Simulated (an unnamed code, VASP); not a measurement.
# BAs (honeycomb BAs 4 layers, AA') in two plane-wave programs

Wanted: the spread between two codes on one cell, functional and k mesh. Of the first pair: The structure shown is the start of the unnamed-code relaxation below; VASP solves that cell, so the two are compared at the walk's first step.

Calculated with the unnamed code; plane waves, with VASP 6.6.1 beside it; PBE with D3(BJ).

### 1. Set-up

The cell holds 8 atoms: 4 As and 4 B. Cell: a = 3.390 Å, b = 3.390 Å, c = 49.000 Å, α = 90.0°, β = 90.0°, γ = 120.0°. Vacuum lies along c.

### 2. The unnamed code: relaxation, PBE with D3(BJ)

The unnamed code runs on its PAW soft_1 files.

The two programs are compared at the cell with which this relaxation starts, whose forces are those of its first step.

input.yaml reads:

```yaml
crystal:
  lattice:
    - [3.39, 0.0, 0.0]
    - [-1.695, 2.9358261188, 0.0]
    - [0.0, 0.0, 49.0000000018]
  atoms:
    - { symbol: As, position: [0.6666666667, 0.3333333333, 0.4081632653] }
    - { symbol: B, position: [0.3333333333, 0.6666666667, 0.4081632653] }
    - { symbol: As, position: [0.3333333333, 0.6666666667, 0.4693877551] }
    - { symbol: B, position: [0.6666666667, 0.3333333333, 0.4693877551] }
    - { symbol: As, position: [0.6666666667, 0.3333333333, 0.5306122449] }
    - { symbol: B, position: [0.3333333333, 0.6666666667, 0.5306122449] }
    - { symbol: As, position: [0.3333333333, 0.6666666667, 0.5918367347] }
    - { symbol: B, position: [0.6666666667, 0.3333333333, 0.5918367347] }
  periodic: [true, true, false]
kpoints:
  mp_grid: { grid: [12, 12, 1] }
hamiltonian:
  xc: pbe
  dispersion: d3bj
  pseudopotentials: { kind: paw, paw: { folder: soft_1 } }
scf:
  occupations: { method: fermi_dirac, width: 0.05 }
  convergence: { dr2_threshold: 1.0e-09 }
relax:
  f_tol: 0.004
  max_steps: 90
  cell: {}
output:
  write_potential: true
  write_density: true
  volumetric_format: npy
```

Run with:

```
dft run input.yaml --threads 2 --pin off --max-ram 3072MiB --backend cpu --events-out ev --progress --plain --runs-dir out
```

Numbers of over 12 decimals in the logs are rounded to 6 here.

Log:

```text
Warning: relax.cell: scf.convergence.dr2_threshold = 1e-9 eV is looser than the 2.21606648178e-10 eV advised for a relaxation that steers and ends on the stress (1e-10 eV for each atom of the cell: 8, times the square of relax.cell.stress_2d_tol = 0.05 N/m over 19.0 Å (the atoms' height at the walk's start and 5 Å past either face), 2.632e-2 GPa, over a crystal's default 0.05). What an SCF threshold leaves in a stress goes as its square root, and in the free energy as the threshold itself, and one threshold admits the most on a small cell: [figures from the program's tests cut] Set scf.convergence.dr2_threshold to 2.21606648178e-10 eV or tighter. [rest of the remark cut]
Engine: dft, aarch64-unknown-linux-gnu
Pseudopotentials: kind: paw
Pseudopotential: As, paw, valence charge 15, recommended cutoff 420 eV (normal), soft_1/As.paw
Pseudopotential: B, paw, valence charge 3, recommended cutoff 420 eV (normal), soft_1/B.paw
Functional definition: PBE
  parameter kappa = 0.804
  parameter beta = 0.066725
  exchange = pbe_x(kappa = kappa, mu = beta*pi^2/3)
  correlation = pbe_c(beta = beta)
Crystal: 8 atoms, lattice volume = 487.670 Å³
Basis set: ecut = 420 eV, 9559 PW (Γ), exchange–correlation on 48×48×720 points (8 copies of the dense FFT grid, shifted against one another)
Bands: 44, of which v1, the nominal top of the filled ones, is band 36 counted from 1 (35 counted from 0)
Symmetry: 12 space group operations
Space group: P-3m1 (ITA 164), of the structure as read, at distance tolerance 7.9e-5 Å
k-points: 19 of 144
Non-local potential: As, projectors of the file, l = 0: 2, l = 1: 2, l = 2: 3, l = 3: 1
Non-local potential: B, projectors of the file, l = 0: 2, l = 1: 2, l = 2: 1
PAW form: soft (Blöchl's): semilocal exchange-correlation on the pseudo side does not see the compensation charge
PAW one-centre angular grid: As, 590 points (default); XC on 64 Gauss nodes
PAW one-centre angular grid: B, 110 points (default); XC on 64 Gauss nodes
Initial density: superposition of atomic densities (neutral atoms: chi_scale 0, normalization atom)
Initial wavefunctions: pseudopotential atomic-orbital guess
Functional: x = pbe(κ = 0.804, μ = 0.219515), c = pbe(β = 0.066725)
SCF iter   1: F=—  HF=-20048.673881 eV  |F-HF|=—  |Δ(HF+E_count)|=         —  Δρ=3.74e-2  dr2=9.14e0  ethr=3.10e-3  ⟨swp⟩=15.6  Hψ=5111  notcnv=0
preconditioner: auto → LDOS  [metal: Δε(μ)=0.019 eV  Ē_g=9.759 eV  σ=0.050 eV  W_gap=0.10  n_scr=30 (ndim 8)  ℏωp=9.5 eV  f_vac=0.726  D(μ)=2.55/eV (n_scr^D=14)  β→1.0]
SCF iter   2: F=—  HF=-20046.995848 eV  |F-HF|=—  |Δ(HF+E_count)|=    1.68e0  Δρ=1.91e-2  dr2=2.88e0  ethr=3.10e-3  ⟨swp⟩=5.0  Hψ=1875  notcnv=0  defer=38
preconditioner: auto → Resta (q_TF=auto, 1.983 Å⁻¹)  ε∞=2.0  [insulator: Δε(μ)=0.611 eV  Ē_g=9.747 eV  σ=0.050 eV  W_gap=1.00  n_scr=30 (ndim 8)  ℏωp=9.5 eV  f_vac=0.731  D(μ)=0.01/eV (n_scr^D=0)  ε∞_Penn≈2.0  vacuum switching on, ρ_ref=6.9e-3 e/Å³  β→0.5]
SCF iter   3: F=—  HF=-20046.446819 eV  |F-HF|=—  |Δ(HF+E_count)|=   5.49e-1  Δρ=4.51e-3  dr2=1.49e0  ethr=3.10e-3  ⟨swp⟩=4.8  Hψ=1772  notcnv=0  defer=38
SCF iter   4: F=—  HF=-20046.311121 eV  |F-HF|=—  |Δ(HF+E_count)|=   1.36e-1  Δρ=2.85e-3  dr2=8.10e-2  ethr=2.06e-3  ⟨swp⟩=4.3  Hψ=1646  notcnv=0  defer=33
SCF iter   5: F=—  HF=-20046.309069 eV  |F-HF|=—  |Δ(HF+E_count)|=   2.05e-3  Δρ=8.93e-4  dr2=5.33e-3  ethr=1.13e-4  ⟨swp⟩=3.5  Hψ=1478  notcnv=0  defer=32
SCF iter   6: F=—  HF=-20046.309207 eV  |F-HF|=—  |Δ(HF+E_count)|=   1.38e-4  Δρ=4.20e-4  dr2=9.77e-4  ethr=7.40e-6  ⟨swp⟩=3.2  Hψ=1394  notcnv=0  defer=32
SCF iter   7: F=—  HF=-20046.309519 eV  |F-HF|=—  |Δ(HF+E_count)|=   3.12e-4  Δρ=1.10e-4  dr2=1.30e-4  ethr=1.36e-6  ⟨swp⟩=3.4  Hψ=1632  notcnv=0  defer=32
SCF iter   8: F=—  HF=-20046.309502 eV  |F-HF|=—  |Δ(HF+E_count)|=   1.66e-5  Δρ=5.98e-5  dr2=1.84e-5  ethr=1.81e-7  ⟨swp⟩=3.4  Hψ=1508  notcnv=0  defer=32
SCF iter   9: F=—  HF=-20046.309414 eV  |F-HF|=—  |Δ(HF+E_count)|=   8.86e-5  Δρ=1.08e-5  dr2=4.01e-7  ethr=2.55e-8  ⟨swp⟩=3.4  Hψ=1758  notcnv=0  defer=32
SCF iter  10: F=—  HF=-20046.309368 eV  |F-HF|=—  |Δ(HF+E_count)|=   4.55e-5  Δρ=1.03e-6  dr2=6.85e-9  ethr=5.56e-10  ⟨swp⟩=3.3  Hψ=1622  notcnv=0  defer=32
SCF iter  11: F=—  HF=-20046.309368 eV  |F-HF|=—  |Δ(HF+E_count)|=   2.64e-8  Δρ=4.62e-7  dr2=1.71e-9  ethr=1.39e-12  ⟨swp⟩=12.2  Hψ=6636  notcnv=0
[...]
Initial wavefunctions: pseudopotential atomic-orbital guess (no wavefunctions were taken with the density)
iter 1 solved again at ethr=1.99e-7 eV; its pass at ethr=3.10e-3 eV (dr2=1.43e-4 eV) is discarded
SCF iter   1: F=—  HF=-20046.882675 eV  |F-HF|=—  |Δ(HF+E_count)|=         —  Δρ=1.07e-5  dr2=7.22e-8  ethr=1.99e-7  ⟨swp⟩=5.8  Hψ=8247  notcnv=0
eigensolver tolerance schedule: the retry pair's looser diagonalisation over-reported the residual by 1981.49 of it (diagonalisation noise at 0.15 of the residual, at the tolerance the schedule requests for it); recorded, not acted on — ethr = c·dr2/N_el stays at c = 1.0e-1
SCF iter   2: F=—  HF=-20046.882647 eV  |F-HF|=—  |Δ(HF+E_count)|=   2.87e-5  Δρ=5.35e-6  dr2=1.82e-8  ethr=1.00e-10  ⟨swp⟩=4.4  Hψ=2477  notcnv=0
SCF iter   3: F=—  HF=-20046.882647 eV  |F-HF|=—  |Δ(HF+E_count)|=   8.97e-8  Δρ=8.70e-7  dr2=1.99e-9  ethr=2.52e-11  ⟨swp⟩=2.8  Hψ=1288  notcnv=0
SCF iter   4: F=-20046.882647 eV  HF=-20046.882647 eV  |F-HF|=1.16e-10  |Δ(HF+E_count)|=   1.71e-9  Δρ=2.49e-7  dr2=2.24e-10  ethr=1.39e-12  ⟨swp⟩=19.1  Hψ=6572  notcnv=0
SCF 14 converged in 4 iterations: F = -20046.882647 eV  dr2 = 2.24e-10
relax step  14: F+E_penalty+E_count = -20046.88264672 eV  Δ(F+E_penalty+E_count) = +6.131e-4 eV  max|allowed force component| = 1.482e-3 eV/Å  Δτ_max = 0.0000 Å  P = -0.005 N/m  Ω = 481.932 Å³  fix = [c, alpha, beta]  reactions: c -0.000 N/m  stress off target by 5.25e-3 N/m on what of the cell is left free  SCF on the basis re-selected at this cell (its energy is not comparable with the rows above)  (4 SCF iters)
basis re-selected at this cell: Δ(F+E_penalty+E_count) = +6.131e-4 eV, ΔP = -0.012 N/m vs the last step (what re-selecting the basis moved, of the pressure what is left beyond the Pulay correction that the steps carried, after the strain that the cell walked since its last selection, with what the two solves' SCF thresholds leave and, on support functions, any second-order correction that the steps lacked; it is no m [...]
WARN: The output density's exchange-correlation potential varies sharply where the density is thin. Do not read a vacuum level from v_tot or v_xc, or from such a field of the output density. On a cell that repeats whose density bears no net charge and no dipole along the vacuum's axis use v_es (v_loc + v_h of the components); under efield.dipole_correction with no amplitude use v_es + v_field, which holds any externa [...]
SCF converged after 4 iterations
Free energy (F): -20046.882647 eV
Harris-Foulkes:  -20046.882647 eV  (|F-HF|=1.16e-10)
Internal energy: -20046.882494 eV  (E = F + TS)
E sigma→0 (E₀):  -20046.882570 eV
Entropy (-TS):   -0.000152 eV (-0.019 meV/atom)
Fermi energy:    -4.570538 eV
--- Per-component energies (eV) ---
  E_band       = -1969.627234
  E_kinetic    = 579.126136
  E_local      = -349111.740557  (includes V_loc(G=0)·N_el)
  E_nonlocal   = -1536.252460
  E_hartree    = 174502.426274
  E_xc         = -407.776628
  E_vxc        = -442.580346  (∫ρ·V_xc dr)
  E_paw        = -8368.757483  (= ΣΔE_a)
  E_vpaw       = -463.037872  (= ΣTr[D̂ρ^β])
  E_aug_tail   = 0.000006  (compensation charges beyond the density's cutoff)
  E_ewald      = 164297.700978
  E_disp       = -1.608759  (pairwise vdW)
  E_smearing   = -0.000152  (= −TS)
  E_closure    = -0.000000  (closes the sum)
  Σ components = -20046.882647   (vs F -20046.882647, Δ=0.00e0)
--- Forces (eV/Å), atoms counted from 1 ---
  atom   1  As     0.00000000    -0.00000000    -0.00148223
  atom   2  B      0.00000000    -0.00000000     0.00105104
  atom   3  As     0.00000000     0.00000000     0.00000090
  atom   4  B      0.00000000     0.00000000    -0.00025626
  atom   5  As     0.00000000    -0.00000000    -0.00000090
  atom   6  B     -0.00000000    -0.00000000     0.00025626
  atom   7  As     0.00000000     0.00000000     0.00148223
  atom   8  B      0.00000000     0.00000000    -0.00105104
  max |Σ_I F_I| component: 7.52e-17 eV/Å
--- 2D stress c σ (N/m, compression-positive) ---
       -0.005255      -0.000000       0.000000
       -0.000000      -0.005255       0.000000
        0.000000       0.000000      -0.000000
  P = ½ c Tr σ = -0.0053 N/m
--- Band table (eV; the first three rows and the last of 19) ---
  k-point 0: bands = [... 32 lower, -6.4425, -6.4425, -6.4260, -6.4260, -1.2901, -1.2138, -1.1108, -1.0635, ... 4 higher]
  k-point 1: bands = [... 32 lower, -6.7107, -6.6817, -6.6547, -6.6372, -1.1743, -1.0383, -0.9626, -0.9377, ... 4 higher]
  k-point 2: bands = [... 32 lower, -7.2069, -7.1759, -7.1467, -7.1272, -1.3357, -1.2610, -1.1816, -1.1239, ... 4 higher]
  k-point 18: bands = [... 32 lower, -5.2973, -5.2973, -5.0164, -5.0164, -4.1578, -4.1578, -3.8073, -3.8073, ... 4 higher]
  the weakly bound empty levels are not read free of the cell's end (no_gap_told)
--- Relaxed structure (13 steps of the walk, 13 accepted, 1 SCFs on fresh bases) ---
  F+E_penalty+E_count = -20046.88264672 eV   max|allowed force component| = 1.482e-3 eV/Å   (the final SCF, on the basis selected at the relaxed cell)
  cell:  # Å, volume = 481.9325 Å³
    - [3.369999, 0, 0]
    - [-1.684999, 2.918505, 0]
    - [0, 0, 49.0000000018]
  atoms:
    - { symbol: As, position: [0.666667, 0.333333, 0.378583] }
    - { symbol: B, position: [0.333333, 0.666667, 0.378416] }
    - { symbol: As, position: [0.333333, 0.666667, 0.459741] }
    - { symbol: B, position: [0.666667, 0.333333, 0.459724] }
    - { symbol: As, position: [0.666667, 0.333333, 0.540259] }
    - { symbol: B, position: [0.333333, 0.666667, 0.540276] }
    - { symbol: As, position: [0.333333, 0.666667, 0.621417] }
    - { symbol: B, position: [0.666667, 0.333333, 0.621584] }
```

Run time: 3.7 min. Hardware: 2 threads of Arm Neoverse V1, shared host; peak memory 0.87 GiB.

### 3. VASP: single point, PBE with D3(BJ), start cell, pair 1

The same cell, functional, mesh and smearing now go to VASP, with its own data sets.

Lines of VASP's logs that name or quote its potential files are left out.

INCAR reads:

```
SYSTEM = BAs
PREC = Accurate
ENCUT = 420
EDIFF = 1E-06
NELM = 120
ISMEAR = -1
SIGMA = 0.05
LREAL = .FALSE.
ALGO = Normal
GGA = PE
IVDW = 12
NBANDS = 24
LORBIT = 11
LWAVE = .FALSE.
LCHARG = .FALSE.
ISIF = 2
LDIPOL = .TRUE.
IDIPOL = 3
DIPOL = 0.5 0.5 0.5
LVHAR = .TRUE.
LASPH = .TRUE.
GGA_COMPAT = .FALSE.
EFERMI = MIDGAP
NELMDL = -8
KPAR = 2
```

POSCAR reads:

```
BAs
1.0
    3.3900000000      0.0000000000      0.0000000000
   -1.6950000000      2.9358260000      0.0000000000
    0.0000000000      0.0000000000     49.0000000000
As B
4 4
Direct
    0.6666667234      0.3333334469      0.4081632653
    0.3333332766      0.6666665531      0.4693877551
    0.6666667234      0.3333334469      0.5306122449
    0.3333332766      0.6666665531      0.5918367347
    0.3333332766      0.6666665531      0.4081632653
    0.6666667234      0.3333334469      0.4693877551
    0.3333332766      0.6666665531      0.5306122449
    0.6666667234      0.3333334469      0.5918367347
```

KPOINTS reads:

```
Automatic mesh
0
Gamma
12 12 1
0 0 0
```

Potentials, in the order of the species: As and B (PBE family, release 64).

Run with:

```
mpirun -np 2 vasp_std
```

Log:

```text
[banner, memory and clock lines left out]
running    2 mpi-ranks, on    1 nodes
 distrk:  each k-point on    1 cores,    2 groups
 distr:  one band on    1 cores,    1 groups

 POSCAR found type information on POSCAR AsB
 POSCAR found :  2 types and       8 ions
 LDA part: xc-table for (Slater+PW92), standard interpolation
 POSCAR, INCAR and KPOINTS ok, starting setup
 FFT: planning ... GRIDC
 FFT: planning ... GRID_SOFT
 FFT: planning ... GRID
 WAVECAR not read
 entering main loop
       N       E                     dE             d eps       ncg     rms          rms(c)
DAV:   1     0.218735126436E+03    0.21874E+03   -0.90104E+03   928   0.794E+02
DAV:   2    -0.167166013553E+02   -0.23545E+03   -0.22548E+03  1408   0.174E+02
DAV:   3    -0.431849419730E+02   -0.26468E+02   -0.26171E+02  1192   0.692E+01
DAV:   4    -0.439306118291E+02   -0.74567E+00   -0.74318E+00  1232   0.135E+01
DAV:   5    -0.439513662412E+02   -0.20754E-01   -0.20747E-01  1240   0.196E+00
DAV:   6    -0.439519052462E+02   -0.53901E-03   -0.53892E-03  1288   0.326E-01
DAV:   7    -0.439519224311E+02   -0.17185E-04   -0.17185E-04  1312   0.456E-02
DAV:   8    -0.439519230079E+02   -0.57673E-06   -0.57697E-06  1096   0.747E-03    0.101E+01
DAV:   9    -0.416682297521E+02    0.22837E+01   -0.51980E+00  1064   0.101E+01    0.498E+00
DAV:  10    -0.414833356597E+02    0.18489E+00   -0.37406E-01  1184   0.306E+00    0.229E+00
DAV:  11    -0.414222289648E+02    0.61107E-01   -0.13820E-01  1168   0.166E+00    0.398E-01
DAV:  12    -0.414227111827E+02   -0.48222E-03   -0.74332E-03  1264   0.430E-01    0.156E-01
DAV:  13    -0.414227193050E+02   -0.81223E-05   -0.10680E-03  1144   0.154E-01    0.675E-02
DAV:  14    -0.414224821439E+02    0.23716E-03   -0.49351E-04  1176   0.114E-01    0.343E-02
[...]
DAV:  20    -0.414231172096E+02   -0.64421E-04   -0.22933E-06   952   0.521E-03    0.156E-03
DAV:  21    -0.414231371636E+02   -0.19954E-04   -0.11482E-06   936   0.277E-03    0.236E-03
DAV:  22    -0.414231542091E+02   -0.17045E-04   -0.44438E-07   864   0.234E-03    0.421E-04
DAV:  23    -0.414231621728E+02   -0.79637E-05   -0.23983E-07   760   0.133E-03    0.518E-04
DAV:  24    -0.414231674553E+02   -0.52825E-05   -0.22541E-07   800   0.910E-04    0.150E-04
DAV:  25    -0.414231688949E+02   -0.14396E-05   -0.21969E-08   704   0.377E-04    0.164E-04
DAV:  26    -0.414231703586E+02   -0.14637E-05   -0.33578E-08   664   0.376E-04    0.855E-05
DAV:  27    -0.414231706934E+02   -0.33478E-06   -0.81063E-09   680   0.201E-04
   1 F= -.43480744E+02 E0= -.43472051E+02  d E =-.173850E-01
```

[end of part 1 of 2]

[Lines on the potential files, build, host, timing and source positions are cut from VASP's logs without a mark.]

[Logs are printed without paths, hosts, clocks, repeated set-up lines and the standing remarks that a program may print on its own settings, such as how far it seeks lower states.]

[Hosts, paths, dates, database ids (printed as entryN), source tags and the programs' standing remarks are cut or masked in the printed files.]

[VASP runs that did not converge can be left out without a line of their own.]
